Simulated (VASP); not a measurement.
# Rb3N (Imm2) in VASP: further runs

Rb3N is run at these levels: PBEsol; tasks: single point.

Program: VASP 6.6.1. These are calculated values, not measurements. Logs are shortened: lines on timing, memory, paths and dates and some standing lists are left out, and cuts for length are marked.

### Step 1. The cell of the first run

It takes space group Imm2 (No. 44, orthorhombic). The conventional cell has a = 5.352 Å, b = 7.569 Å, c = 5.352 Å, α = 90.00°, β = 90.00°, γ = 90.00°. Within 4.2 Å of N (site symmetry mm2) lie 14 Rb at 3.16 to 3.90 Å. Within 4.2 Å of Rb (site symmetry m) lie 4 N at 3.16 to 3.39 Å and 10 Rb at 3.26 to 3.78 Å. Rb (site symmetry mm2) has 8 Rb at 3.26 to 3.29 Å and 6 N at 3.67 to 3.90 Å within 4.3 Å.

### Step 2. Single point, PBEsol (atoms displaced along a vibrational mode)

Contents of INCAR:

```
SYSTEM = Rb3N
PREC = Accurate
ENCUT = 520
EDIFF = 1E-7
ISMEAR = 1
SIGMA = 0.15
LREAL = .FALSE.
LASPH = .TRUE.
NELM = 80
ALGO = Normal
ISIF = 2
LWAVE = .FALSE.
LCHARG = .FALSE.
GGA = PS
NBANDS = 24
```

Contents of KPOINTS:

```
Automatic mesh
0
G
  8 8 8
  0 0 0
```

Contents of POSCAR:

```
Rb3N
1.0
    0.0000000000      3.7842650156      3.7842650156
    3.7842650156      0.0000000000      3.7842650156
    3.7842650156      3.7842650156      0.0000000000
N Rb
1 3
Direct
   -0.0261596239      0.0000000000      0.0000000000
    0.2503499391      0.2500000000      0.2500000000
    0.7503499391      0.7500000000      0.7500000000
    0.5035873252      0.5000000000      0.5000000000
```

Potentials or basis: VASP PAW PBE potentials, release 64 (N, Rb_sv).

Run with:

```bash
cat potpaw_PBE.64/N/POTCAR potpaw_PBE.64/Rb_sv/POTCAR > POTCAR
mpirun -np 1 vasp_std > vasp.out
```

OUTCAR:

```text
SYSTEM = Rb3N
   PREC = Accurate
   ENCUT = 520
   EDIFF = 1E-7
   ISMEAR = 1
   LREAL = .FALSE.
   LASPH = .TRUE.
   NELM = 80
   ISIF = 2
   GGA = PS

 ion  position               nearest neighbor table
   1  0.974  0.000  0.000-   3 3.16   2 3.16   3 3.28   2 3.28   2 3.28   3 3.28   3 3.39   2 3.39
                             4 3.67   4 3.67   4 3.79   4 3.79
   2  0.250  0.250  0.250-   1 3.16   4 3.26   4 3.28   4 3.28   1 3.28   1 3.28   4 3.29   1 3.39
                             3 3.78   3 3.78   3 3.78   3 3.78   3 3.78   3 3.78
   3  0.750  0.750  0.750-   1 3.16   4 3.26   4 3.28   4 3.28   1 3.28   1 3.28   4 3.29   1 3.39
                             2 3.78   2 3.78   2 3.78   2 3.78   2 3.78   2 3.78
   4  0.504  0.500  0.500-   2 3.26   3 3.26   2 3.28   2 3.28   3 3.28   3 3.28   2 3.29   3 3.29
                             1 3.67   1 3.67   1 3.79   1 3.79

  LATTYP: Found a face centered cubic cell.
 ALAT       =     7.5685300312

  Lattice vectors:

 A1 = (   0.0000000000,   3.7842650156,   3.7842650156)
 A2 = (   3.7842650156,   0.0000000000,   3.7842650156)
 A3 = (   3.7842650156,   3.7842650156,   0.0000000000)

Analysis of symmetry for initial positions (statically):
=====================================================================
 Subroutine PRICEL returns:
 Original cell was already a primitive cell.

 Routine SETGRP: Setting up the symmetry group for a
 face centered cubic supercell.

 Subroutine GETGRP returns: Found  4 space group operations
 (whereof  4 operations were pure point group operations)
 out of a pool of 48 trial point group operations.

The static configuration has the point symmetry C_2v.

Analysis of symmetry for dynamics (positions and initial velocities):
=====================================================================
 Subroutine PRICEL returns:
 Original cell was already a primitive cell.

 Routine SETGRP: Setting up the symmetry group for a
 face centered cubic supercell.

 Subroutine GETGRP returns: Found  4 space group operations
 (whereof  4 operations were pure point group operations)
 out of a pool of 48 trial point group operations.

The dynamic configuration has the point symmetry C_2v.

 Subroutine INISYM returns: Found  4 space group operations
 (whereof  4 operations are pure point group operations),
 and found     1 'primitive' translations

----------------------------------------------------------------------------------------

                                     Primitive cell

  volume of cell :     108.3864

  direct lattice vectors                    reciprocal lattice vectors
     0.000000000  3.784265016  3.784265016    -0.132126053  0.132126053  0.132126053
     3.784265016  0.000000000  3.784265016     0.132126053 -0.132126053  0.132126053
     3.784265016  3.784265016  0.000000000     0.132126053  0.132126053 -0.132126053

  length of vectors
     5.351758909  5.351758909  5.351758909     0.228849037  0.228849037  0.228849037

  position of ions in fractional coordinates (direct lattice)
     0.973840376  0.000000000  0.000000000
     0.250349939  0.250000000  0.250000000
     0.750349939  0.750000000  0.750000000
     0.503587325  0.500000000  0.500000000

  ion indices of the primitive-cell ions
   primitive index   ion index
                 1           1
                 2           2
                 3           3
                 4           4

----------------------------------------------------------------------------------------

 KPOINTS: Automatic mesh

Automatic generation of k-mesh.
 Grid dimensions read from file:
 generate k-points for:    8    8    8

 Generating k-lattice:

  Cartesian coordinates                     Fractional coordinates (reciprocal lattice)
    -0.016515757  0.016515757  0.016515757     0.125000000  0.000000000  0.000000000
     0.016515757 -0.016515757  0.016515757     0.000000000  0.125000000  0.000000000
     0.016515757  0.016515757 -0.016515757     0.000000000  0.000000000  0.125000000

  Length of vectors
     0.028606130  0.028606130  0.028606130

  Shift w.r.t. Gamma in fractional coordinates (k-lattice)
     0.000000000  0.000000000  0.000000000

 Subroutine IBZKPT returns following result:
 ===========================================

 Found     95 irreducible k-points:

 Following reciprocal coordinates:
            Coordinates               Weight
  0.000000  0.000000  0.000000      1.000000
  0.125000  0.000000  0.000000      4.000000
  0.000000  0.125000  0.000000      4.000000
  0.250000  0.000000  0.000000      4.000000
  0.000000  0.250000  0.000000      4.000000
  0.375000  0.000000  0.000000      4.000000
[... 16 lines left out ...]
  0.375000 -0.125000 -0.125000      4.000000
 -0.375000  0.125000  0.000000      8.000000
 [... further k-points ...]
   k-points           NKPTS =     95   k-points in BZ     NKDIM =     95   number of bands    NBANDS=     24
   number of dos      NEDOS =    301   number of ions     NIONS =      4
   total plane-waves  NPLWV =  64000
   dimension x,y,z NGX =    40 NGY =   40 NGZ =   40
   dimension x,y,z NGXF=    80 NGYF=   80 NGZF=   80
   ions per type =               1   3
   NGX,Y,Z   is equivalent  to a cutoff of  12.43, 12.43, 12.43 a.u.
   NGXF,Y,Z  is equivalent  to a cutoff of  24.85, 24.85, 24.85 a.u.
 SYSTEM =  Rb3N
   PREC   = accura    normal or accurate (medium, high low for compatibility)
   ISTART =      0    job   : 0-new  1-cont  2-samecut
   ICHARG =      2    charge: 1-file 2-atom 10-const
   ISPIN  =      1    spin polarized calculation?
   LNONCOLLINEAR =      F non collinear calculations
   LSORBIT =      F    spin-orbit coupling
   LASPH  =      T    aspherical Exc in radial PAW
   ENCUT  =  520.0 eV  38.22 Ry    6.18 a.u.   9.95  9.95  9.95*2*pi/ulx,y,z
   NELM   =     80;   NELMIN=  2; NELMDL= -5     # of ELM steps
   EDIFF  = 0.1E-06   stopping-criterion for ELM
   LREAL  =      F    real-space projection
   EDIFFG = 0.1E-05   stopping-criterion for IOM
   NSW    =      0    number of steps for IOM
   IBRION =     -1    ionic relax: 0-MD 1-quasi-New 2-CG
   NFREE  =      0    steps in history (QN), initial steepest desc. (CG)
   ISIF   =      2    stress and relaxation
   ISYM   =      2    0-nonsym 1-usesym 2-fastsym
   POTIM  = 0.5000    time-step for ionic-motion
   TEBEG  =    0.0;   TEEND  =   0.0 temperature during run
   PSTRESS=    0.0 pullay stress
   NELECT =      32.0000    total number of electrons
   NUPDOWN=      -1.0000    fix difference up-down
   EMIN   =  10.00;   EMAX   =-10.00  energy-range for DOS
   EFERMI =   0.00;   METHOD = LEGACY
   ISMEAR =     1;   SIGMA  =   0.15  broadening in eV -4-tet -1-fermi 0-gaus
   EFERMI_NEDOS =   21; number of points for ismear=-14 and -15
   IALGO  =     38    algorithm
   IMIX   =      4    mixing-type and parameters
     AMIX     =   0.40;   BMIX     =  1.00
     AMIX_MAG =   1.60;   BMIX_MAG =  1.00
  volume/ion in A,a.u.               =      27.10       182.86
  Fermi-wavevector in a.u.,A,eV,Ry     =   1.090101  2.059992 16.168069  1.188320
  Thomas-Fermi vector in A             =   2.226318
   LORBIT       =      0    0 simple, 1 ext, 2 COOP (PROOUT), +10 PAW based schemes
   GGA     = PS    functional components
   LHFCALC =     F    Hartree Fock is set to
   AEXX    =    0.0000 exact exchange contribution
   IVDW    =     0    specifies the selected vdW correction
   LEPSILON=     F    determine dielectric tensor
   LRPA    =     F    only Hartree local field effects (RPA)
 non-spin polarized calculation
 Methfessel and Paxton  Order N= 1 SIGMA  =   0.15
  energy-cutoff  :      520.00
  volume of cell :      108.39
 maximum number of plane-waves:      2954
   NGX = 19   NGY = 19   NGZ = 19

 number of electron      31.9999999 magnetization

 Free energy of the ion-electron system (eV)
  ---------------------------------------------------
  ext. energy  EPLUGINS =         0.00000000
  ---------------------------------------------------
  free energy    TOTEN  =        -8.46017972 eV

  energy without entropy =       -8.46935213  energy(sigma->0) =       -8.46323719

 E-fermi :   2.4205     XC(G=0):  -8.9463

 val. band max:        2.4163729684   @ k =   0.0000   0.5000   0.5000
 cond. band min:       2.4410043379   @ k =   0.0000   0.0000   0.0000
 fundamental gap:      0.0246313696
 Fermi energy:         2.4204716816

 k-point     1 :       0.0000    0.0000    0.0000
  band No.  band energies     occupation
      1     -26.9169      2.00000
      2     -25.6864      2.00000
      3     -25.6143      2.00000
      4     -11.2330      2.00000
      5     -11.2329      2.00000
      6     -11.2298      2.00000
[... 16 lines left out ...]
     23       7.6901      0.00000
     24       7.7334      0.00000

 k-point     2 :       0.1250    0.0000    0.0000
  band No.  band energies     occupation
      1     -26.9092      2.00000
      2     -25.6901      2.00000
      3     -25.6203      2.00000
      4     -11.2633      2.00000
      5     -11.2580      2.00000
      6     -11.2552      2.00000
[... 16 lines left out ...]
     23       7.6553      0.00000
     24       7.7306      0.00000

 k-point     3 :       0.0000    0.1250    0.0000
  band No.  band energies     occupation
      1     -26.9092      2.00000
      2     -25.6901      2.00000
      3     -25.6203      2.00000
      4     -11.2625      2.00000
      5     -11.2577      2.00000
      6     -11.2563      2.00000
[... 16 lines left out ...]
     23       7.6642      0.00000
     24       7.7325      0.00000
[... 514 lines left out ...]
 k-point    23 :       0.3750   -0.1250   -0.1250
  band No.  band energies     occupation
      1     -26.8598      2.00000
      2     -25.6978      2.00000
      3     -25.6737      2.00000
      4     -11.4122      2.00000
      5     -11.4043      2.00000
      6     -11.3207      2.00000
[... 16 lines left out ...]
     23       6.7987      0.00000
     24       7.1677      0.00000

 k-point    24 :      -0.3750    0.1250    0.0000
  band No.  band energies     occupation
      1     -26.8626      2.00000
      2     -25.6984      2.00000
      3     -25.6697      2.00000
      4     -11.3892      2.00000
      5     -11.3830      2.00000
      6     -11.3507      2.00000
[... 16 lines left out ...]
     23       6.9667      0.00000
     24       7.1090      0.00000

 [... further k-points ...]
[... 5 lines left out ...]
  --------------------------------------------------------------------------------------
  -------------------------------------------------------------------------------------
  Total        0.0914147      0.0872772      0.0872772      0.0000000      0.0312336      0.0000000
  in kB        1.3513001      1.2901392      1.2901392      0.0000000      0.4616978      0.0000000
  external PRESSURE =       1.3105261 kB  Pullay stress =       0.0000000 kB

 VOLUME and BASIS-vectors are now :
 -----------------------------------------------------------------------------
  energy-cutoff  :      520.00
  volume of cell :      108.39
      direct lattice vectors                 reciprocal lattice vectors
     0.000000000  3.784265016  3.784265016    -0.132126053  0.132126053  0.132126053
     3.784265016  0.000000000  3.784265016     0.132126053 -0.132126053  0.132126053
     3.784265016  3.784265016  0.000000000     0.132126053  0.132126053 -0.132126053

 POSITION                                       TOTAL-FORCE (eV/Angst)
 -----------------------------------------------------------------------------------
      0.00000      3.68527      3.68527         0.000000     -0.032755     -0.032755
      1.89213      1.89346      1.89346         0.003632      0.001477      0.001477
      5.67640      5.67772      5.67772        -0.003632      0.001477      0.001477
      3.78427      3.79784      3.79784         0.000000      0.029801      0.029801
 -----------------------------------------------------------------------------------
    total drift:                                0.000000     -0.000005     -0.000005

  FREE ENERGIE OF THE ION-ELECTRON SYSTEM (eV)
  ---------------------------------------------------
  free  energy   TOTEN  =        -8.4601797152 eV

  energy  without entropy=       -8.4693521336  energy(sigma->0) =       -8.46323719
```

Run time: 2.1 min. Hardware: 1 thread of Intel Xeon 6975P-C (Granite Rapids), shared host; peak memory 0.36 GiB.

What came out:

```yaml
Free_energy: -8.4602 eV
Pressure: 0.1 GPa
Largest_force: 0.046 eV/Å
Band_gap_on_the_k_mesh: 0.02 eV (least direct gap 0.39 eV)
```

Forces on the atoms (eV/Å):
```
N    0.000 -0.033 -0.033
Rb   0.004  0.001  0.001
Rb  -0.004  0.001  0.001
Rb   0.000  0.030  0.030
```

Caveat: the cell differs from its parent crystal (atoms displaced along a vibrational mode); semilocal functionals underestimate gaps, and a narrow one can read as zero; the PAW data sets were made with another functional, which shifts forces and pressure a little. A k mesh can miss the band edges.

### Step 3. Single point, PBEsol (atoms displaced along a vibrational mode)

Contents of INCAR:

```
PREC = Accurate
ENCUT = 520
EDIFF = 1E-7
ISMEAR = 1
SIGMA = 0.15
LREAL = False
LASPH = True
NELM = 80
ALGO = Normal
ISIF = 2
LWAVE = False
LCHARG = False
GGA = PS
NBANDS = 24
```

Contents of KPOINTS:

```
Automatic mesh
0
Gamma
  8 8 8
```

Contents of POSCAR:

```
Rb3N
1.0
    0.0000000000      3.7842650156      3.7842650156
    3.7842650156      0.0000000000      3.7842650156
    3.7842650156      3.7842650156      0.0000000000
N Rb
1 3
Direct
   -0.0411079803      0.0000000000      0.0000000000
    0.2505499043      0.2500000000      0.2500000000
    0.7505499043      0.7500000000      0.7500000000
    0.5056372254      0.5000000000      0.5000000000
```

Potentials or basis: VASP PAW PBE potentials, release 64 (N, Rb_sv).

Run with:

```bash
cat potpaw_PBE.64/N/POTCAR potpaw_PBE.64/Rb_sv/POTCAR > POTCAR
mpirun -np 1 vasp_std > vasp.out
```

Wall time 2.1 min (1 thread of Intel Xeon 6975P-C (Granite Rapids), shared host); peak memory 0.37 GiB.

Results (log left out):

| Item | Value |
| --- | --- |
| Free energy | -8.4652 eV |
| Pressure | 0.2 GPa |
| Largest force | 0.064 eV/Å |
| Band gap on the k mesh | 0.05 eV (least direct gap 0.41 eV) |

Forces on the atoms (eV/Å):
```
N    0.000 -0.045 -0.045
Rb   0.009  0.000  0.000
Rb  -0.009  0.000  0.000
Rb   0.000  0.045  0.045
```

Stress tensor (GPa, compression positive):
```
0.21 0.00 0.00
0.00 0.20 0.11
0.00 0.11 0.20
```

Levels at points of the mesh, in eV from the valence-band top:
```csv
k point,band 14,band 15,band 16,band 17,band 18,band 19
"(0.00, 0.00, 0.00)",-0.41,-0.40,-0.36,0.05,1.40,1.42
"(0.50, 0.00, 0.00)",-0.77,-0.47,-0.45,2.99,3.27,3.36
"(0.00, 0.50, 0.00)",-0.78,-0.46,-0.45,3.05,3.27,3.28
"(0.50, 0.50, 0.00)",-0.79,-0.02,0.00,1.49,1.76,3.30
"(0.00, 0.50, 0.50)",-0.79,-0.07,0.00,1.52,1.82,3.30
```

Caveat: the cell differs from its parent crystal (atoms displaced along a vibrational mode); semilocal functionals underestimate gaps, and a narrow one can read as zero; the PAW data sets were made with another functional, which shifts forces and pressure a little.
